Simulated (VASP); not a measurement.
OSZICAR of a VASP run on W16Se32:

File OSZICAR:
```
       N       E                     dE             d eps       ncg     rms          rms(c)
DAV:   1     0.440173368640E+04    0.44017E+04   -0.20347E+05   604   0.121E+03
DAV:   2     0.654787468754E+02   -0.43363E+04   -0.42424E+04   678   0.337E+02
DAV:   3    -0.344266032171E+03   -0.40974E+03   -0.40477E+03   576   0.103E+02
DAV:   4    -0.362215860744E+03   -0.17950E+02   -0.17802E+02   624   0.208E+01
DAV:   5    -0.362795335108E+03   -0.57947E+00   -0.57654E+00   704   0.362E+00    0.816E+01
RMM:   6    -0.349061343645E+03    0.13734E+02   -0.74459E+01   565   0.135E+01    0.287E+01
RMM:   7    -0.346834994323E+03    0.22263E+01   -0.89117E+00   539   0.446E+00    0.120E+01
RMM:   8    -0.346771867477E+03    0.63127E-01   -0.40201E+00   520   0.277E+00    0.229E+00
RMM:   9    -0.346809427238E+03   -0.37560E-01   -0.10319E+00   573   0.120E+00    0.137E+00
RMM:  10    -0.346764484935E+03    0.44942E-01   -0.33857E-01   578   0.737E-01    0.436E-01
RMM:  11    -0.346764110224E+03    0.37471E-03   -0.83319E-02   622   0.390E-01    0.177E-01
RMM:  12    -0.346761452473E+03    0.26578E-02   -0.24354E-02   597   0.202E-01    0.992E-02
RMM:  13    -0.346762350247E+03   -0.89777E-03   -0.75499E-03   651   0.998E-02    0.660E-02
RMM:  14    -0.346763108753E+03   -0.75851E-03   -0.17421E-03   572   0.549E-02    0.497E-02
RMM:  15    -0.346763719430E+03   -0.61068E-03   -0.90114E-04   595   0.315E-02    0.327E-02
RMM:  16    -0.346765208136E+03   -0.14887E-02   -0.43511E-04   515   0.211E-02    0.181E-02
RMM:  17    -0.346765621931E+03   -0.41379E-03   -0.14742E-04   464   0.120E-02    0.103E-02
RMM:  18    -0.346766455260E+03   -0.83333E-03   -0.87027E-05   394   0.852E-03    0.775E-03
RMM:  19    -0.346766627473E+03   -0.17221E-03   -0.38798E-05   355   0.525E-03    0.360E-03
RMM:  20    -0.346766664566E+03   -0.37093E-04   -0.10003E-05   255   0.296E-03    0.162E-03
RMM:  21    -0.346766669295E+03   -0.47290E-05   -0.34700E-06   170   0.204E-03
   1 F= -.34676667E+03 E0= -.34676667E+03  d E =-.346767E+03
       N       E                     dE             d eps       ncg     rms          rms(c)
DAV:   1    -0.346770482480E+03   -0.38179E-02   -0.46418E-01   552   0.904E-01    0.547E-01
RMM:   2    -0.346772345017E+03   -0.18625E-02   -0.24707E-02   489   0.212E-01    0.234E-01
RMM:   3    -0.346772647989E+03   -0.30297E-03   -0.34956E-03   520   0.910E-02    0.125E-01
RMM:   4    -0.346772647667E+03    0.32155E-06   -0.61465E-04   505   0.417E-02    0.452E-02
RMM:   5    -0.346772670585E+03   -0.22918E-04   -0.16630E-04   485   0.186E-02    0.238E-02
RMM:   6    -0.346772674109E+03   -0.35242E-05   -0.24346E-05   330   0.736E-03
   2 F= -.34677267E+03 E0= -.34677267E+03  d E =-.600481E-02
```

Question: Which electronic solver shows in the log?

Answer: It is blocked Davidson (ALGO = Normal, or the opening steps of other solvers) and then RMM-DIIS (ALGO = Fast or VeryFast). The INCAR had ALGO = Fast.

Question: Can the final energy be trusted as converged?

Answer: The run converged. It stopped with EDIFF = 1E-5, NELM = 100, NSW = 20 and EDIFFG = -0.03 after 2 ionic steps (PBE GGA, plane waves, VASP's PBE PAW potentials (set 64)). The supercell is sampled at Γ alone, which is coarse: total energies, pressure and levels can be off, energies of defects by several tenths of an eV.

The cell is a 4×4 supercell of a single WSe2 layer (trigonal prismatic) with vacuum between its periodic images, so the energy is that of the monolayer and not of bulk WSe2.
